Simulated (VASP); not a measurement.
A 63-atom supercell of C (diamond) holds Mg on the C site with a neighbouring C vacancy in charge state +1. It is relaxed twice, with the total moment held at 1 and at 3 μB. Calculation: PBE GGA, VASP's PBE PAW potentials (set 64) (plane waves; VASP). Settings: PREC = Normal, LREAL = Auto, ISYM = 0, NELECT = 249.0, EDIFF = 1E-5, 400 eV cut-off, 1×1×1 Γ-centred mesh, Gaussian smearing of 0.050 eV, potentials C Mg.

The cell is charged, with a uniform compensating background. The supercell is sampled at Γ alone, which is coarse: total energies, pressure and levels can be off, energies of defects by several tenths of an eV.

Which spin state lies lower, and by how much?

The state with 1 μB lies lower, by 0.77 eV.

The cell is a supercell with a defect, built from C (diamond).
